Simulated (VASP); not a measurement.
# Zr3Ag (Pm-3m) in VASP: further runs

Runs on Zr3Ag. Level: PBEsol. Tasks: single point, relaxation of cell and atoms.

Everything below comes from runs of VASP 6.6.1. Logs are shortened: lines on timing, memory, paths and dates and some standing lists are left out, and cuts for length are marked.

## Step 1: The cell of the first run

It takes space group Pm-3m (No. 221, cubic). Conventional cell: a = 4.819 Å, b = 4.819 Å, c = 4.819 Å, α = 90.00°, β = 90.00°, γ = 90.00°. Within 3.2 Å of Ag (site symmetry m-3m) lie 6 Zr at 2.41 Å. Zr (site symmetry 4/mmm) has 2 Ag at 2.41 Å within 3.2 Å.

## Step 2: Single point, PBEsol

Input file INCAR:

```
  PREC = Accurate
  ENCUT = 500
  EDIFF = 1E-6
  ISMEAR = -1
  SIGMA = 0.1
  LREAL = F
  LASPH = T
  NELM = 120
  ALGO = Normal
  ISIF = 2
  LWAVE = F
  LCHARG = T
  GGA = PS
  LELF = T
  LVHAR = T
  NBANDS = 32
  GGA_COMPAT = F
```

Input file KPOINTS:

```
Automatic mesh
0
Gamma
  4 4 4
```

Input file POSCAR:

```
Zr3Ag
1.0
    4.8185100058      0.0000000000      0.0000000000
    0.0000000000      4.8185100058      0.0000000000
    0.0000000000      0.0000000000      4.8185100058
Ag Zr
1 3
Direct
    0.0000000000      0.0000000000      0.0000000000
    0.5000000000      0.0000000000      0.0000000000
    0.0000000000      0.0000000000      0.5000000000
    0.0000000000      0.5000000000      0.0000000000
```

Potentials or basis: VASP PAW PBE potentials, release 64 (Ag, Zr_sv).

Launch:

```sh
> cat potpaw_PBE.64/Ag/POTCAR potpaw_PBE.64/Zr_sv/POTCAR > POTCAR
> mpirun -np 1 vasp_std > vasp.out
```

OUTCAR:

```text
PREC = Accurate
   ENCUT = 500
   EDIFF = 1E-6
   ISMEAR = -1
   LREAL = F
   LASPH = T
   NELM = 120
   ISIF = 2
   GGA = PS

 ion  position               nearest neighbor table
   1  0.000  0.000  0.000-   2 2.41   3 2.41   4 2.41   3 2.41   4 2.41   2 2.41
   2  0.500  0.000  0.000-   1 2.41   1 2.41   4 3.41   3 3.41   4 3.41   3 3.41   3 3.41   4 3.41
                             3 3.41   4 3.41
   3  0.000  0.000  0.500-   1 2.41   1 2.41   4 3.41   2 3.41   2 3.41   4 3.41   4 3.41   4 3.41
                             2 3.41   2 3.41
   4  0.000  0.500  0.000-   1 2.41   1 2.41   3 3.41   3 3.41   2 3.41   2 3.41   3 3.41   3 3.41
                             2 3.41   2 3.41

  LATTYP: Found a simple cubic cell.
 ALAT       =     4.8185100058

  Lattice vectors:

 A1 = (   4.8185100058,   0.0000000000,   0.0000000000)
 A2 = (   0.0000000000,   4.8185100058,   0.0000000000)
 A3 = (   0.0000000000,   0.0000000000,   4.8185100058)

Analysis of symmetry for initial positions (statically):
=====================================================================
 Subroutine PRICEL returns:
 Original cell was already a primitive cell.

 Routine SETGRP: Setting up the symmetry group for a
 simple cubic supercell.

 Subroutine GETGRP returns: Found 48 space group operations
 (whereof 48 operations were pure point group operations)
 out of a pool of 48 trial point group operations.

The static configuration has the point symmetry O_h .

Analysis of symmetry for dynamics (positions and initial velocities):
=====================================================================
 Subroutine PRICEL returns:
 Original cell was already a primitive cell.

 Routine SETGRP: Setting up the symmetry group for a
 simple cubic supercell.

 Subroutine GETGRP returns: Found 48 space group operations
 (whereof 48 operations were pure point group operations)
 out of a pool of 48 trial point group operations.

The dynamic configuration has the point symmetry O_h .

 Subroutine INISYM returns: Found 48 space group operations
 (whereof 48 operations are pure point group operations),
 and found     1 'primitive' translations

----------------------------------------------------------------------------------------

                                     Primitive cell

  volume of cell :     111.8764

[... 73 lines left out ...]
   LSORBIT =      F    spin-orbit coupling
   LASPH  =      T    aspherical Exc in radial PAW
   ENCUT  =  500.0 eV  36.75 Ry    6.06 a.u.   8.79  8.79  8.79*2*pi/ulx,y,z
   NELM   =    120;   NELMIN=  2; NELMDL= -5     # of ELM steps
   EDIFF  = 0.1E-05   stopping-criterion for ELM
   LREAL  =      F    real-space projection
   EDIFFG = 0.1E-04   stopping-criterion for IOM
   NSW    =      0    number of steps for IOM
   IBRION =     -1    ionic relax: 0-MD 1-quasi-New 2-CG
   NFREE  =      0    steps in history (QN), initial steepest desc. (CG)
   ISIF   =      2    stress and relaxation
   ISYM   =      2    0-nonsym 1-usesym 2-fastsym
   POTIM  = 0.5000    time-step for ionic-motion
   TEBEG  =    0.0;   TEEND  =   0.0 temperature during run
   PSTRESS=    0.0 pullay stress
   NELECT =      47.0000    total number of electrons
   NUPDOWN=      -1.0000    fix difference up-down
   EMIN   =  10.00;   EMAX   =-10.00  energy-range for DOS
   EFERMI =   0.00;   METHOD = LEGACY
   ISMEAR =    -1;   SIGMA  =   0.10  broadening in eV -4-tet -1-fermi 0-gaus
   EFERMI_NEDOS =   21; number of points for ismear=-14 and -15
   IALGO  =     38    algorithm
   IMIX   =      4    mixing-type and parameters
     AMIX     =   0.40;   BMIX     =  1.00
     AMIX_MAG =   1.60;   BMIX_MAG =  1.00
  volume/ion in A,a.u.               =      27.97       188.74
  Fermi-wavevector in a.u.,A,eV,Ry     =   1.226106  2.317004 20.454127  1.503336
  Thomas-Fermi vector in A             =   2.361119
   LORBIT       =      0    0 simple, 1 ext, 2 COOP (PROOUT), +10 PAW based schemes
   GGA     = PS    functional components
   LHFCALC =     F    Hartree Fock is set to
   AEXX    =    0.0000 exact exchange contribution
   IVDW    =     0    specifies the selected vdW correction
   LEPSILON=     F    determine dielectric tensor
   LRPA    =     F    only Hartree local field effects (RPA)
 non-spin polarized calculation
  energy-cutoff  :      500.00
  volume of cell :      111.88
 maximum number of plane-waves:      2897
 NGX is ok and might be reduce to    36
   NGX = 17   NGY = 17   NGZ = 17

 number of electron      46.9999988 magnetization

 Free energy of the ion-electron system (eV)
  ---------------------------------------------------
  ext. energy  EPLUGINS =         0.00000000
  ---------------------------------------------------
  free energy    TOTEN  =       -22.42374712 eV

  energy without entropy =      -22.18754008  energy(sigma->0) =      -22.30564360

 E-fermi :   6.2356     XC(G=0):  -9.8802

 val. band max:        6.2188213330   @ k =   0.2500   0.2500   0.2500
 cond. band min:       6.2674971001   @ k =   0.5000   0.5000   0.2500
 fundamental gap:      0.0486757671
 Fermi energy:         6.2355900988

 k-point     1 :       0.0000    0.0000    0.0000
  band No.  band energies     occupation
      1     -42.9847      2.00000
      2     -42.9199      2.00000
      3     -42.9199      2.00000
      4     -21.2970      2.00000
      5     -21.2970      2.00000
      6     -21.2970      2.00000
[... 339 lines left out ...]
     31       7.7833      0.00000
     32       8.8146      0.00000

------------------------ aborting loop because EDIFF is reached ----------------------------------------

  FORCE on cell =-STRESS in cart. coord.  units (eV):
  Direction    XX          YY          ZZ          XY          YZ          ZX
  --------------------------------------------------------------------------------------
  -------------------------------------------------------------------------------------
  Total       13.9668081     13.9668081     13.9668081      0.0000000      0.0000000     -0.0000000
  in kB      200.0181716    200.0181716    200.0181716      0.0000000      0.0000000     -0.0000000
  external PRESSURE =     200.0181716 kB  Pullay stress =       0.0000000 kB

 VOLUME and BASIS-vectors are now :
 -----------------------------------------------------------------------------
  energy-cutoff  :      500.00
  volume of cell :      111.88
      direct lattice vectors                 reciprocal lattice vectors
     4.818510006  0.000000000  0.000000000     0.207533034  0.000000000  0.000000000
     0.000000000  4.818510006  0.000000000     0.000000000  0.207533034  0.000000000
     0.000000000  0.000000000  4.818510006     0.000000000  0.000000000  0.207533034

 POSITION                                       TOTAL-FORCE (eV/Angst)
 -----------------------------------------------------------------------------------
      0.00000      0.00000      0.00000         0.000000      0.000000      0.000000
      2.40926      0.00000      0.00000         0.000000      0.000000      0.000000
      0.00000      0.00000      2.40926         0.000000      0.000000      0.000000
      0.00000      2.40926      0.00000         0.000000      0.000000      0.000000
 -----------------------------------------------------------------------------------
    total drift:                                0.000000      0.000000     -0.000000

  FREE ENERGIE OF THE ION-ELECTRON SYSTEM (eV)
  ---------------------------------------------------
  free  energy   TOTEN  =       -22.4237471239 eV

  energy  without entropy=      -22.1875400820  energy(sigma->0) =      -22.30564360
```

stdout:

```text
POSCAR found type information on POSCAR AgZr
 POSCAR found :  2 types and       4 ions
 scaLAPACK will be used
 -----------------------------------------------------------------------------
|                                                                             |
|                                                                             |
|     You enforced a specific xc type in the INCAR file but a different       |
|     I HOPE YOU KNOW WHAT YOU ARE DOING!                                     |
|                                                                             |
 -----------------------------------------------------------------------------

 LDA part: xc-table for (Slater+PW92), standard interpolation
 POSCAR, INCAR and KPOINTS ok, starting setup
 FFT: planning ... GRIDC
 FFT: planning ... GRID_SOFT
 FFT: planning ... GRID
 WAVECAR not read
 entering main loop
```

It took 35 s on 1 thread of Intel Xeon 8481C, shared host; peak memory 0.22 GiB.

Results:

```yaml
Free_energy: -22.4237 eV
Pressure: 20.0 GPa
Band_gap_on_the_k_mesh: zero (an odd number of electrons rules out a gap without spin polarisation)
```

Levels at points of the mesh, in eV from the Fermi level:
```csv
k point,band 19,band 20,band 21,band 22,band 23,band 24,band 25,band 26,band 27,band 28
"(0.00, 0.00, 0.00)",-2.80,-1.14,-1.14,0.17,0.17,0.17,1.75,1.75,1.75,2.07
"(0.50, 0.00, 0.00)",-2.44,-1.61,-0.59,-0.59,-0.19,0.06,0.42,0.42,0.53,1.20
"(0.50, 0.50, 0.00)",-2.63,-2.63,-1.44,-0.51,-0.29,-0.29,-0.07,0.83,0.83,1.35
"(0.50, 0.50, 0.50)",-3.11,-3.11,-1.60,-1.59,0.20,0.20,0.20,0.99,0.99,0.99
```

Caveat: the cell stands under pressure; the PAW data sets were made with another functional, which shifts forces and pressure a little.

## Step 3: Relaxation of cell and atoms, PBEsol, target pressure 20 GPa, at which the enthalpy is minimised

This run uses another cell than the first one, of 21.59 Å³/atom.

Input file INCAR:

```
  PREC = Accurate
  ENCUT = 500
  EDIFF = 1E-7
  ISMEAR = -1
  SIGMA = 0.1
  LREAL = F
  LASPH = T
  NELM = 120
  ALGO = Normal
  ISIF = 3
  LWAVE = F
  LCHARG = F
  GGA = PS
  IBRION = 2
  NSW = 80
  EDIFFG = -0.01
  PSTRESS = 200.0
  GGA_COMPAT = F
  NELMIN = 4
```

Input file KPOINTS:

```
regular mesh
0
Gamma
  5 5 5
```

Input file POSCAR:

```
Zr3Ag
1.0
    4.4200000000      0.0000000000      0.0000000000
    0.0000000000      4.4200000000      0.0000000000
    0.0000000000      0.0000000000      4.4200000000
Ag Zr
1 3
Direct
    0.0000000000      0.0000000000      0.0000000000
    0.0000000000      0.5000000000      0.5000000000
    0.5000000000      0.0000000000      0.5000000000
    0.5000000000      0.5000000000      0.0000000000
```

Potentials or basis: VASP PAW PBE potentials, release 64 (Ag, Zr_sv).

Launch:

```sh
> cat potpaw_PBE.64/Ag/POTCAR potpaw_PBE.64/Zr_sv/POTCAR > POTCAR
> mpirun -np 1 vasp_std > vasp.out
```

Wall time 2.2 min (1 thread of Intel Xeon 8481C, shared host); peak memory 0.2 GiB.

The run converged. Its results:

| Property | Result |
| --- | --- |
| Free energy | -30.0666 eV |
| Relaxed volume | 17.78 Å³/atom |
| Relaxed cell | a = 4.144 Å, b = 4.144 Å, c = 4.144 Å, α = 90.00°, β = 90.00°, γ = 90.00° |
| Space group after relaxing (to 0.1 Å) | Pm-3m (No. 221) |
| Energy change on relaxing (the run minimises the enthalpy) | +130.4 meV/atom |
| Ionic steps | 5 |
| Pressure after relaxing | 20.0 GPa |
| Band gap on the k mesh | zero (an odd number of electrons rules out a gap without spin polarisation) |

Step by step:
| step | energy change (eV) | largest force (eV/Å) | pressure (GPa) | volume (Å³) |
| --- | --- | --- | --- | --- |
| 1 | 0.0000 | 0.0000 | -5.05 | 86.35 |
| 2 | 8.7236 | 0.0000 | 134.84 | 50.66 |
| 3 | 0.3503 | 0.0000 | 16.29 | 72.65 |
| 4 | 0.4697 | 0.0000 | 18.92 | 71.57 |
| 5 | 0.5217 | 0.0000 | 20.01 | 71.14 |

Final structure:
```cif
data_structure
_symmetry_space_group_name_H-M 'P 1'
_symmetry_Int_Tables_number 1
_cell_length_a 4.1435
_cell_length_b 4.1435
_cell_length_c 4.1435
_cell_angle_alpha 90.000
_cell_angle_beta 90.000
_cell_angle_gamma 90.000
_cell_volume 71.14
loop_
_atom_site_label
_atom_site_type_symbol
_atom_site_fract_x
_atom_site_fract_y
_atom_site_fract_z
_atom_site_occupancy
Ag1 Ag 0.00000 0.00000 0.00000 1
Zr1 Zr 0.00000 0.50000 0.50000 1
Zr2 Zr 0.50000 0.00000 0.50000 1
Zr3 Zr 0.50000 0.50000 0.00000 1
```

Levels at points of the mesh, in eV from the Fermi level:
```
           k point  band 22  band 23  band 24  band 25  band 26  band 27
(0.00, 0.00, 0.00)    -1.16    -0.34    -0.34     3.55     3.55     3.55
```

Caveat: the cell is relaxed towards a set pressure, so the run minimises the enthalpy, not the energy; the volume moved by over 15 % at a fixed basis, so the end points are rough; the PAW data sets were made with another functional, which shifts forces and pressure a little.

## Step 4: Relaxation of cell and atoms, PBEsol, target pressure 60 GPa, at which the enthalpy is minimised

This run uses another cell than the first one, of 21.59 Å³/atom.

Input file INCAR:

```
SYSTEM = Zr3Ag
  PREC = Accurate
  ENCUT = 500
  EDIFF = 1E-7
  ISMEAR = -1
  SIGMA = 0.1
  LREAL = .False.
  LASPH = .True.
  NELM = 120
  ALGO = Normal
  ISIF = 3
  LWAVE = .False.
  LCHARG = .False.
  GGA = PS
  IBRION = 2
  NSW = 80
  EDIFFG = -0.01
  PSTRESS = 600.0
  GGA_COMPAT = .False.
  NELMIN = 4
```

Input file KPOINTS:

```
regular mesh
0
Gamma
  5 5 5
  0 0 0
```

POSCAR is that of step 3.

Launch:

```sh
> cat potpaw_PBE.64/Ag/POTCAR potpaw_PBE.64/Zr_sv/POTCAR > POTCAR
> mpirun -np 1 vasp_std > vasp.out
```

Run time: 4 min. Hardware: 1 thread of Intel Xeon 8481C, shared host; peak memory 0.2 GiB.

The run converged. Its results:

- Free energy: -27.5607 eV
- Relaxed volume: 15.12 Å³/atom
- Relaxed cell: a = 3.925 Å, b = 3.925 Å, c = 3.925 Å, α = 90.00°, β = 90.00°, γ = 90.00°
- Space group after relaxing (to 0.1 Å): Pm-3m (No. 221)
- Energy change on relaxing (the run minimises the enthalpy): +756.9 meV/atom
- Ionic steps: 9
- Pressure after relaxing: 60.0 GPa
- Band gap on the k mesh: zero (an odd number of electrons rules out a gap without spin polarisation)

The path:
```tsv
step	energy change (eV)	largest force (eV/Å)	pressure (GPa)	volume (Å³)
1	0.0000	0.0000	-5.05	86.35
2	234.2009	0.0000	4865.80	16.60
3	-0.0458	0.0000	3.58	79.34
4	0.2009	0.0000	12.61	74.31
5	3.9417	0.0000	72.61	58.26
6	2.8901	0.0000	58.06	60.84
7	3.0568	0.0000	60.41	60.39
8	2.9488	0.0000	58.89	60.68
9	3.0275	0.0000	60.00	60.47
```

Final structure:
```xyz
4
Lattice="3.9251 0.0000 0.0000 0.0000 3.9251 0.0000 0.0000 0.0000 3.9251" Properties=species:S:1:pos:R:3 pbc="T T T"
Ag    0.0000    0.0000    3.9251
Zr    0.0000    1.9625    1.9625
Zr    1.9625    0.0000    1.9625
Zr    1.9625    1.9625    3.9251
```

Levels at points of the mesh, in eV from the Fermi level:
| k point | band 20 | band 21 | band 22 | band 23 | band 24 | band 25 | band 26 | band 27 | band 28 |
| --- | --- | --- | --- | --- | --- | --- | --- | --- | --- |
| (0.00, 0.00, 0.00) | -1.50 | -1.50 | -1.50 | -0.33 | -0.33 | 4.49 | 4.49 | 4.60 | 4.60 |

Caveat: the cell is relaxed towards a set pressure, so the run minimises the enthalpy, not the energy; the volume moved by over 15 % at a fixed basis, so the end points are rough; the PAW data sets were made with another functional, which shifts forces and pressure a little.

## Step 5: Single point, PBEsol

This run uses another cell than the first one, of 22.78 Å³/atom.

Input file INCAR:

```
SYSTEM = Zr3Ag
ALGO = Normal ; EDIFF = 1E-6
ENCUT = 500 ; GGA = PS
GGA_COMPAT = .False. ; ISIF = 2
ISMEAR = -1 ; LASPH = .True.
LCHARG = .False. ; LREAL = .False.
LWAVE = .False. ; NBANDS = 32
NELM = 120 ; PREC = Accurate
SIGMA = 0.1
```

Input file KPOINTS:

```
k-points
0
Gamma
  4 4 4
  0 0 0
```

Input file POSCAR:

```
Zr3Ag
1.0
    4.4997469568      0.0000000000      0.0000000000
    0.0000000000      4.4997469568      0.0000000000
    0.0000000000      0.0000000000      4.4997469568
Ag Zr
1 3
Direct
    0.0000000000      0.0000000000      0.0000000000
    0.5000000000      0.0000000000      0.0000000000
    0.0000000000      0.0000000000      0.5000000000
    0.0000000000      0.5000000000      0.0000000000
```

Launch:

```sh
> cat potpaw_PBE.64/Ag/POTCAR potpaw_PBE.64/Zr_sv/POTCAR > POTCAR
> mpirun -np 1 vasp_std > vasp.out
```

It took 16 s on 1 thread of Intel Xeon 8481C, shared host; peak memory 0.21 GiB.

It converged, with:

| Item | Value |
| --- | --- |
| Free energy | -17.5814 eV |
| Pressure | 60.3 GPa |
| Band gap on the k mesh | zero (an odd number of electrons rules out a gap without spin polarisation) |

Levels at points of the mesh, in eV from the Fermi level:
```
           k point  band 20  band 21  band 22  band 23  band 24  band 25  band 26  band 27
(0.00, 0.00, 0.00)    -1.45    -1.45     0.34     0.34     0.34     2.63     2.63     2.63
(0.50, 0.00, 0.00)    -1.95    -0.63    -0.63    -0.10     0.08     0.54     0.54     0.82
(0.50, 0.50, 0.00)    -2.41    -1.70    -0.69    -0.40    -0.40    -0.30     1.03     1.03
(0.50, 0.50, 0.50)    -3.50    -2.23    -0.22     0.08     0.08     0.08     1.22     1.22
```

Caveat: the cell stands under pressure; the PAW data sets were made with another functional, which shifts forces and pressure a little.

## Step 6: Overview

```csv
task,cell,k mesh,gap on the mesh (eV),pressure (GPa)
single point,"a = 4.819 Å, 4 atoms, atomic positions A",4 × 4 × 4,none,20.0
relaxation of cell and atoms,"relaxed to 20 GPa from a = 4.420 Å, 4 atoms, atomic positions B",5 × 5 × 5,none,20.0
relaxation of cell and atoms,"relaxed to 60 GPa from a = 4.420 Å, 4 atoms, atomic positions B",5 × 5 × 5,none,60.0
single point,"a = 4.500 Å, 4 atoms, atomic positions A",4 × 4 × 4,none,60.3
```

Alike in all rows: level PBEsol; potentials or basis VASP PAW PBE potentials, release 64 (Ag, Zr_sv); no spin polarisation; cutoff (eV) 500; smearing fermi-dirac 0.1 eV.

Caveats: the PAW data sets were made with another functional, which shifts forces and pressure a little; the cell stands under pressure (at least some runs); the cell is relaxed towards a set pressure, so the run minimises the enthalpy, not the energy (at least some runs); the volume moved by over 15 % at a fixed basis, so the end points are rough (at least some runs).

Absolute energies hang on the potentials; compare differences alone.

The gap in the log of VASP goes by the Fermi energy; the results here count the filled bands.